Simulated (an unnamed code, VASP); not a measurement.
# Cross-check of InP between VASP and the unnamed code, part 2 of 2

Wanted: the spread between two codes on one cell, functional and k mesh. The cell is taken from a series of runs on this material, whose earlier steps may have relaxed, scaled, displaced or heated it; both programs get it as it stands.

VASP 6.6.1 and the unnamed code.

So far: The starting structure; the unnamed code: zone-centre phonons, PBE, pair 1; VASP: zone-centre phonons, PBE, pair 1.

**3. VASP: zone-centre phonons, PBE, pair 1 (continued)**

Level of this step: PBE; plane waves and PAW (In_d, P) (VASP).

Numbers of over 12 decimals in the logs are rounded to 6 here.

Parts of OUTCAR (step 3):

```text
ion  position               nearest neighbor table
   1  0.332  0.664  0.412-   2 2.50   2 2.51   2 2.51
   2  0.668  0.336  0.394-   1 2.50   1 2.51   1 2.51

  LATTYP: Found a base centered orthorhombic cell.
 ALAT       =     4.3069298804
 B/A-ratio  =     1.6980890271
 C/A-ratio  =     5.7581620060

 Subroutine GETGRP returns: Found  2 space group operations
 (whereof  2 operations were pure point group operations)

The static configuration has the point symmetry C_1h.

 Found     25 irreducible k-points:

   k-points           NKPTS =     25   k-points in BZ     NKDIM =     25   number of bands    NBANDS=     15

   dimension x,y,z NGX =    32 NGY =   32 NGZ =  192
   dimension x,y,z NGXF=    64 NGYF=   64 NGZF=  384

   ENCUT  =  500.0 eV  36.75 Ry    6.06 a.u.   7.85  7.74 45.22*2*pi/ulx,y,z

   NELECT =      18.0000    total number of electrons

 k-points in reciprocal lattice and weights: Automatic mesh
   0.00000000  0.00000000  0.00000000       0.012
   0.11111111  0.00000000  0.00000000       0.049
   0.22222222 -0.00000000  0.00000000       0.049
   0.33333333  0.00000000  0.00000000       0.049
   0.44444444 -0.00000000  0.00000000       0.049
   0.00000000  0.11111111  0.00000000       0.025
   0.11111111  0.11111111  0.00000000       0.049
   0.22222222  0.11111111  0.00000000       0.049
   0.33333333  0.11111111  0.00000000       0.049
[...]
0.00000000  0.44444444  0.00000000       0.025
   0.11111111  0.44444444  0.00000000       0.025

 average (electrostatic) potential at core
       1-104.6001       2 -91.4047

  Total       -0.9292478     -0.3885959     -0.0133590      0.0000000      0.0004641      0.0000000
  in kB       -3.8117499     -1.5940100     -0.0547982      0.0000000      0.0019037      0.0000000
  external PRESSURE =      -1.8201860 kB  Pullay stress =       0.0000000 kB

  energy-cutoff  :      500.00
  volume of cell :      390.59
      direct lattice vectors                 reciprocal lattice vectors
     4.306929880  0.000000000  0.000000000     0.232183952  0.136732496  0.000000000
    -2.153464940  3.656775185  0.000000000     0.000000000  0.273464993  0.000000000
     0.000000000  0.000000000 24.800000000     0.000000000  0.000000000  0.040322581

 POSITION                                       TOTAL-FORCE (eV/Angst)
 -----------------------------------------------------------------------------------
     -0.00000      2.42899     10.22915         0.000000      0.000798      0.005963
      2.15346      1.22778      9.77085        -0.000000     -0.000798     -0.005963
 -----------------------------------------------------------------------------------
    total drift:                               -0.000001      0.000046      0.000476

 Eigenvectors and eigenvalues of the dynamical matrix
 ----------------------------------------------------

   1 f  =    9.651560 THz    60.642541 2PiTHz  321.941393 cm-1    39.915628 meV
             X         Y         Z           dx          dy          dz
     -0.000000  2.428994 10.229147    -0.000000    0.461516   -0.001905
      2.153465  1.227781  9.770853     0.000000   -0.887120    0.004129

   2 f  =    9.580897 THz    60.198549 2PiTHz  319.584314 cm-1    39.623387 meV
             X         Y         Z           dx          dy          dz
     -0.000000  2.428994 10.229147     0.460634    0.000000   -0.000000
      2.153465  1.227781  9.770853    -0.887590   -0.000000    0.000000

   3 f  =    3.694148 THz    23.211019 2PiTHz  123.223525 cm-1    15.277763 meV
             X         Y         Z           dx          dy          dz
     -0.000000  2.428994 10.229147     0.000000    0.002980    0.466033
      2.153465  1.227781  9.770853     0.000000   -0.003568   -0.884755

   4 f/i=    0.003125 THz     0.019632 2PiTHz    0.104225 cm-1     0.012922 meV
             X         Y         Z           dx          dy          dz
     -0.000000  2.428994 10.229147     0.887590    0.000000   -0.000000
      2.153465  1.227781  9.770853     0.460634    0.000000   -0.000000

   5 f/i=    0.005989 THz     0.037631 2PiTHz    0.199778 cm-1     0.024769 meV
             X         Y         Z           dx          dy          dz
     -0.000000  2.428994 10.229147    -0.000000    0.866842   -0.188682
      2.153465  1.227781  9.770853    -0.000000    0.450915   -0.098285

   6 f/i=    0.021883 THz     0.137496 2PiTHz    0.729945 cm-1     0.090502 meV
             X         Y         Z           dx          dy          dz
     -0.000000  2.428994 10.229147     0.000000   -0.188623   -0.864412
      2.153465  1.227781  9.770853     0.000000   -0.098394   -0.455556

 ELASTIC MODULI CONTR FROM IONIC RELAXATION (kBar)
 Direction    XX          YY          ZZ          XY          YZ          ZX
 --------------------------------------------------------------------------------
 XX         -37.6034     17.0968     -4.1061     -0.0000    -11.9455     -0.0000
 YY          17.0968    -46.9974     -3.9236      0.0000     13.6751      0.0000
 ZZ          -4.1061     -3.9236     -1.3032     -0.0000     -0.0874     -0.0000
 XY          -0.0000      0.0000     -0.0000    -24.0937     -0.0000    -14.4586
 YZ         -11.9455     13.6751     -0.0874     -0.0000     -5.5274     -0.0000
 ZX          -0.0000      0.0000     -0.0000    -14.4586     -0.0000     -8.6765
 --------------------------------------------------------------------------------
```

**4. Side by side**

Known differences besides the potentials themselves: fixed occupations in the unnamed code, narrow Gaussian smearing in VASP; the unnamed code cuts the interaction across the vacuum, VASP repeats the sheet without a dipole correction; the cutoff is 420 eV in the unnamed code and 500 eV in VASP. Total energies have different zeros and are not compared.

Compared:

| quantity | unnamed code | VASP | difference |
| --- | --- | --- | --- |
| optical mode 1 (cm⁻¹) | 122.7 | 123.2 | -0.43 % |
| optical mode 2 (cm⁻¹) | 321.6 | 319.6 | +0.62 % |
| optical mode 3 (cm⁻¹) | 323.8 | 321.9 | +0.59 % |

Modes are paired by rising frequency, not by their patterns, so a pair may set unlike modes beside each other; they are those without the splitting of longitudinal modes. Where the cell holds vacuum, a pressure given here is an average over it and none of the material.

**5. The unnamed code: zone-centre phonons, PBE, pair 2**

Second derivatives magnify differences that forces hide, and they need a tight electronic threshold.

The cell is taken from a series of runs on this material, whose earlier steps may have relaxed, scaled, displaced or heated it; both programs get it as it stands.

The input, input.yaml:

```yaml
crystal:
  lattice:
    - [4.2224802749, 0.0, 0.0]
    - [-2.1112401374, 3.7299106888, 0.0]
    - [0.0, 0.0, 24.8]
  atoms:
    - { symbol: In, position: [0.334501631, 0.669003262, 0.4124658092] }
    - { symbol: P, position: [0.665498369, 0.330996738, 0.3939858037] }
  periodic: [true, true, false]
kpoints:
  mp_grid: { grid: [9, 9, 1] }
hamiltonian:
  xc: pbe
  pseudopotentials: { kind: paw, paw: { folder: soft_1 } }
scf:
  occupations: { method: fixed }
output:
  eigenvalues: true
phonons:
  method: dfpt
```

Launch:

```
$ dft run input.yaml --threads 4 --pin off --max-ram 16384MiB --backend cpu --events-out ev --progress --plain --runs-dir out
```

Output:

```text
[...]
Crystal: 2 atoms, lattice volume = 390.587 Å³
Basis set: ecut = 420 eV, 7601 PW (Γ), exchange–correlation on 60×60×360 points (8 copies of the dense FFT grid, shifted against one another)
Bands: 13, of which v1, the nominal top of the filled ones, is band 9 counted from 1 (8 counted from 0)
Symmetry: 2 space group operations
k-points: 25 of 81 (time reversal used)
[...]
k-point 2: bands = [... 5 lower, -14.7959, -8.2550, -6.3455, -5.9729, -2.8044, -1.5152 (-1.5152°), -0.2695, 0.1869]
  k-point 24: bands = [... 5 lower, -14.1393, -9.6647, -7.3062, -5.6463, -2.5804, -0.9876, -0.1516, 0.7953]
  ° read free of the cell's end (the report's vacuum.weakly_bound_levels)
[...]
ASR residual: 4.926e-5 → 0.000e0 eV/Å²; symmetrization residual: 7.551e-6 eV/Å²
  ASR residual per site (eV/Å²): 1.75e-5 4.93e-5
  Γ frequencies (cm⁻¹): 0.00 0.00 0.00 122.69 321.78 323.64
[...]
[key lines of the parts left out:]
SCF converged after 12 iterations
Free energy (F): -6353.196476 eV
Fermi energy:    -5.144398 eV
```

Wall time 22 s (4 threads of Arm Neoverse V2, shared host); peak memory 0.98 GiB.

**6. VASP: zone-centre phonons, PBE, pair 2**

The same cell, functional and mesh now go to VASP, with its own data sets.

The input, INCAR:

```
SYSTEM = InP
PREC = Accurate
ENCUT = 500
EDIFF = 1E-08
NELM = 120
ISMEAR = 0
SIGMA = 0.01
LREAL = .FALSE.
ALGO = Normal
GGA = PE
NBANDS = 15
LORBIT = 11
LWAVE = .FALSE.
LCHARG = .FALSE.
ISIF = 2
IBRION = 8
LASPH = .TRUE.
GGA_COMPAT = .FALSE.
EFERMI = MIDGAP
NELMDL = -8
KPAR = 2
```

The input, POSCAR:

```
InP
1.0
    4.2224802749      0.0000000000      0.0000000000
   -2.1112401374      3.7299106888      0.0000000000
    0.0000000000      0.0000000000     24.8000000000
In P
1 1
Direct
    0.3345016310      0.6690032620      0.4124658092
    0.6654983690      0.3309967380      0.3939858037
```

The input, KPOINTS:

```
Automatic mesh
0
Gamma
9 9 1
0 0 0
```

Potentials, in the order of the species: In_d and P (PBE family, release 64).

Launch:

```
$ mpirun -np 2 vasp_std
```

Output:

```text
[... set-up lines as in an earlier step ...]
 entering main loop
       N       E                     dE             d eps       ncg     rms          rms(c)
DAV:   1     0.109224887025E+03    0.10922E+03   -0.62948E+03   830   0.792E+02
DAV:   2     0.332487579452E+01   -0.10590E+03   -0.10264E+03   898   0.210E+02
DAV:   3    -0.783706475775E+01   -0.11162E+02   -0.11091E+02   993   0.760E+01
DAV:   4    -0.817815616521E+01   -0.34109E+00   -0.34073E+00   954   0.178E+01
[...]
DAV:  28    -0.753664818822E+01   -0.62365E-07   -0.78872E-10   746   0.115E-04    0.614E-05
DAV:  29    -0.753664822818E+01   -0.39959E-07   -0.59313E-10   697   0.845E-05    0.295E-05
DAV:  30    -0.753664823434E+01   -0.61605E-08    0.31302E-11   739   0.532E-05
   1 F= -.75366482E+01 E0= -.75366482E+01  d E =0.000000E+00
 Linear response reoptimize wavefunctions to high precision
DAV:   1    -0.753664823609E+01   -0.17553E-08    0.14697E-10   753   0.291E-05
DAV:   2    -0.753664823610E+01   -0.81855E-11    0.17764E-10   788   0.120E-05
 Linear response DOF=           6
 Linear response progress:
[...]
RMM:  13    -0.492814307020E-01   -0.42800E-07   -0.13212E-07  1417   0.710E-05    0.907E-05
RMM:  14    -0.492813760692E-01    0.54633E-07   -0.60571E-08  1637   0.410E-05    0.593E-05
RMM:  15    -0.492813784370E-01   -0.23678E-08   -0.76080E-08  1523   0.262E-05    0.518E-05
 first order change of Fermi-energy   0.14783E-02
 force on displaced ion       2 direction 2 :  -0.000  -9.176  -0.042
 Linear response progress:
  Degree of freedom:   6/  6
       N       E                     dE             d eps       ncg     rms          rms(c)
RMM:   1    -0.629340610325E-01   -0.62934E-01    0.47464E-02  1563   0.136E+00
RMM:   2    -0.630639839381E-01   -0.12992E-03   -0.29155E-04  1402   0.389E-01    0.690E-02
RMM:   3    -0.633085832957E-01   -0.24460E-03   -0.75886E-04  1460   0.147E-01    0.368E-02
RMM:   4    -0.633625439881E-01   -0.53961E-04   -0.37739E-05  1536   0.433E-02    0.271E-02
[...]
RMM:  15    -0.633763874109E-01   -0.18862E-07    0.74461E-08  1566   0.140E-04    0.214E-05
RMM:  16    -0.633764218045E-01   -0.34394E-07   -0.90939E-08  1580   0.982E-05    0.266E-05
RMM:  17    -0.633764301493E-01   -0.83447E-08   -0.41052E-09  1565   0.446E-05    0.326E-05
 first order change of Fermi-energy  -0.70627E+00
 force on displaced ion       2 direction 3 :  -0.000  -0.035  -1.353
 Linear response finished
```

From OUTCAR (step 6):

```text
  Total       -0.3813698     -0.9367157     -0.0133684     -0.0000000     -0.0003421     -0.0000000
  in kB       -1.5643686     -3.8423829     -0.0548370     -0.0000000     -0.0014033     -0.0000000
  external PRESSURE =      -1.8205295 kB  Pullay stress =       0.0000000 kB

 POSITION                                       TOTAL-FORCE (eV/Angst)
 -----------------------------------------------------------------------------------
      0.00000      2.49532     10.22915        -0.000000     -0.000415      0.005984
      2.11124      1.23459      9.77085         0.000000      0.000415     -0.005984
 -----------------------------------------------------------------------------------
    total drift:                               -0.000000      0.000736      0.000557

[... 1 part as in an earlier step ...]

[... 1 further part left out ...]
```

**7. Differences**

The two programs side by side:

| quantity | unnamed code | VASP | difference |
| --- | --- | --- | --- |
| optical mode 1 (cm⁻¹) | 122.7 | 123.2 | -0.41 % |
| optical mode 2 (cm⁻¹) | 321.8 | 319.9 | +0.58 % |
| optical mode 3 (cm⁻¹) | 323.6 | 321.8 | +0.57 % |

Modes are paired by rising frequency, not by their patterns, so a pair may set unlike modes beside each other; they are those without the splitting of longitudinal modes. Where the cell holds vacuum, a pressure given here is an average over it and none of the material.

**8. VASP: zone-centre phonons, PBE, pair 3**

Second derivatives magnify differences that forces hide, and they need a tight electronic threshold.

INCAR is that of step 6.

The input, POSCAR:

```
InP
1.0
    4.3491546831      0.0000000000      0.0000000000
   -2.1745773416      3.6567751851      0.0000000000
    0.0000000000      0.0000000000     24.8000000000
In P
1 1
Direct
    0.3315600086      0.6631200171      0.4121855302
    0.6684399915      0.3368799829      0.3942660827
```

KPOINTS is that of step 6.

Launch:

```
$ mpirun -np 2 vasp_std
```

Output:

```text
[... set-up lines as in an earlier step ...]
 entering main loop
       N       E                     dE             d eps       ncg     rms          rms(c)
DAV:   1     0.102290267540E+03    0.10229E+03   -0.63390E+03   870   0.789E+02
DAV:   2     0.259041842264E+01   -0.99700E+02   -0.96703E+02   918   0.207E+02
DAV:   3    -0.783394692728E+01   -0.10424E+02   -0.10368E+02   958   0.736E+01
DAV:   4    -0.816128643603E+01   -0.32734E+00   -0.32680E+00   995   0.169E+01
[...]
DAV:  28    -0.752551440394E+01   -0.44623E-07   -0.43095E-10   753   0.117E-04    0.464E-05
DAV:  29    -0.752551442716E+01   -0.23220E-07   -0.19591E-10   697   0.599E-05    0.273E-05
DAV:  30    -0.752551443480E+01   -0.76457E-08    0.43215E-11   760   0.357E-05
   1 F= -.75255144E+01 E0= -.75255144E+01  d E =0.000000E+00
 Linear response reoptimize wavefunctions to high precision
DAV:   1    -0.752551443677E+01   -0.19659E-08    0.14752E-10   648   0.241E-05
DAV:   2    -0.752551443673E+01    0.35925E-10    0.17533E-10   872   0.112E-05
 Linear response DOF=           6
 Linear response progress:
[...]
RMM:  11    -0.489957226348E-01    0.27812E-07   -0.28710E-07  1589   0.259E-04    0.269E-04
RMM:  12    -0.489956977618E-01    0.24873E-07    0.80394E-09  1403   0.114E-04    0.234E-04
RMM:  13    -0.489956913501E-01    0.64118E-08   -0.59771E-08  1381   0.993E-05    0.101E-04
 first order change of Fermi-energy  -0.15661E-01
 force on displaced ion       2 direction 2 :   0.000  -9.019   0.047
 Linear response progress:
  Degree of freedom:   6/  6
       N       E                     dE             d eps       ncg     rms          rms(c)
RMM:   1    -0.627543423982E-01   -0.62754E-01    0.47315E-02  1562   0.133E+00
RMM:   2    -0.628917511188E-01   -0.13741E-03   -0.37198E-04  1405   0.382E-01    0.676E-02
RMM:   3    -0.631263516680E-01   -0.23460E-03   -0.74107E-04  1460   0.146E-01    0.361E-02
RMM:   4    -0.631798563199E-01   -0.53505E-04   -0.36590E-05  1537   0.428E-02    0.266E-02
[...]
RMM:  15    -0.631949314937E-01   -0.50161E-07    0.60938E-08  1559   0.158E-04    0.200E-05
RMM:  16    -0.631949596567E-01   -0.28163E-07    0.33876E-08  1576   0.109E-04    0.200E-05
RMM:  17    -0.631949669403E-01   -0.72836E-08   -0.32883E-08  1574   0.591E-05    0.252E-05
 first order change of Fermi-energy  -0.72757E+00
 force on displaced ion       2 direction 3 :  -0.000   0.054  -1.288
 Linear response finished
```

OUTCAR, selected parts (step 8):

```text
  Total       -1.3650820     -0.5567019     -0.0131234      0.0000000      0.0006472     -0.0000000
  in kB       -5.5451655     -2.2614057     -0.0533091      0.0000000      0.0026290     -0.0000000
  external PRESSURE =      -2.6199601 kB  Pullay stress =       0.0000000 kB

 POSITION                                       TOTAL-FORCE (eV/Angst)
 -----------------------------------------------------------------------------------
      0.00000      2.42488     10.22220        -0.000000      0.001023      0.006485
      2.17458      1.23189      9.77780         0.000000     -0.001023     -0.006485
 -----------------------------------------------------------------------------------
    total drift:                               -0.000000     -0.000177      0.001075

[... 1 part as in an earlier step ...]

[... 1 further part left out ...]
```

**9. The unnamed code: zone-centre phonons, PBE, pair 3**

The same cell, functional and mesh now go to the unnamed code, which takes its cutoff from its data sets.

The cell is taken from a series of runs on this material, whose earlier steps may have relaxed, scaled, displaced or heated it; both programs get it as it stands.

input.yaml, the sections that differ from step 5:

```yaml
crystal:
  lattice:
    - [4.3491546831, 0.0, 0.0]
    - [-2.1745773416, 3.6567751851, 0.0]
    - [0.0, 0.0, 24.8]
  atoms:
    - { symbol: In, position: [0.3315600086, 0.6631200171, 0.4121855302] }
    - { symbol: P, position: [0.6684399914, 0.3368799829, 0.3942660827] }
  periodic: [true, true, false]
# kpoints, hamiltonian, scf, output, phonons: as in step 5
```

Launch:

```
$ dft run input.yaml --threads 4 --pin off --max-ram 16384MiB --backend cpu --events-out ev --progress --plain --runs-dir out
```

Output:

```text
[...]
Crystal: 2 atoms, lattice volume = 394.416 Å³
Basis set: ecut = 420 eV, 7689 PW (Γ), exchange–correlation on 60×60×360 points (8 copies of the dense FFT grid, shifted against one another)
Bands: 13, of which v1, the nominal top of the filled ones, is band 9 counted from 1 (8 counted from 0)
Symmetry: 2 space group operations
k-points: 25 of 81 (time reversal used)
[...]
k-point 2: bands = [... 5 lower, -14.7506, -8.1454, -6.2970, -6.2056, -3.0554, -1.5399 (-1.5399°), -0.2146, 0.2037]
  k-point 24: bands = [... 5 lower, -14.1868, -9.6916, -7.2467, -5.6647, -2.5734, -0.8632 (-0.8632°), 0.0010, 0.8273]
  ° read free of the cell's end (the report's vacuum.weakly_bound_levels)
[...]
ASR residual: 4.462e-5 → 0.000e0 eV/Å²; symmetrization residual: 1.448e-5 eV/Å²
  ASR residual per site (eV/Å²): 2.15e-5 4.46e-5
  Γ frequencies (cm⁻¹): 0.00 0.00 0.00 119.79 314.63 319.05
[...]
[key lines of the parts left out:]
SCF converged after 12 iterations
Free energy (F): -6353.185663 eV
Fermi energy:    -5.140288 eV
```

It took 21 s on 4 threads of Arm Neoverse V2, shared host; peak memory 0.99 GiB.

**10. Comparison**

The two programs side by side:

| quantity | unnamed code | VASP | difference |
| --- | --- | --- | --- |
| optical mode 1 (cm⁻¹) | 119.8 | 119.9 | -0.05 % |
| optical mode 2 (cm⁻¹) | 314.6 | 312.8 | +0.59 % |
| optical mode 3 (cm⁻¹) | 319.1 | 317.2 | +0.59 % |

Modes are paired by rising frequency, not by their patterns, so a pair may set unlike modes beside each other; they are those without the splitting of longitudinal modes. Where the cell holds vacuum, a pressure given here is an average over it and none of the material.

**11. Results**

```
r.m.s. difference of the optical zone-centre modes, each program's sorted by frequency (zone-centre phonons, PBE, pair 1) : 1.6 cm⁻¹
difference in optical mode 2 (zone-centre phonons, PBE, pair 1)                                                           : +0.6 %
r.m.s. difference of the optical zone-centre modes, each program's sorted by frequency (zone-centre phonons, PBE, pair 2) : 1.5 cm⁻¹
difference in optical mode 2 (zone-centre phonons, PBE, pair 2)                                                           : +0.6 %
r.m.s. difference of the optical zone-centre modes, each program's sorted by frequency (zone-centre phonons, PBE, pair 3) : 1.5 cm⁻¹
difference in optical mode 2 (zone-centre phonons, PBE, pair 3)                                                           : +0.6 %
```

The r.m.s. difference of the optical zone-centre modes, each program's sorted by frequency is 1.6 cm⁻¹ (zone-centre phonons, PBE, pair 1). Among the rows given in per cent, the largest difference of the zone-centre phonons, PBE, pair 1 pair is in optical mode 2, +0.6 %. Among the rows given in per cent, the largest difference of the zone-centre phonons, PBE, pair 2 pair is in optical mode 2, +0.6 %. Among the rows given in per cent, the largest difference of the zone-centre phonons, PBE, pair 3 pair is in optical mode 2, +0.6 %. 2 further pairs of this series are not shown here. How closely two codes agree says nothing of how well the functional describes the real material.

[Lines on the potential files, build, host, timing and source positions are cut from VASP's logs without a mark.]

[Logs are printed without paths, hosts, clocks, repeated set-up lines and the standing remarks that a program may print on its own settings, such as how far it seeks lower states.]

[Hosts, paths, dates, database ids (printed as entryN), source tags and the programs' standing remarks are cut or masked in the printed files.]

[VASP runs that did not converge can be left out without a line of their own.]
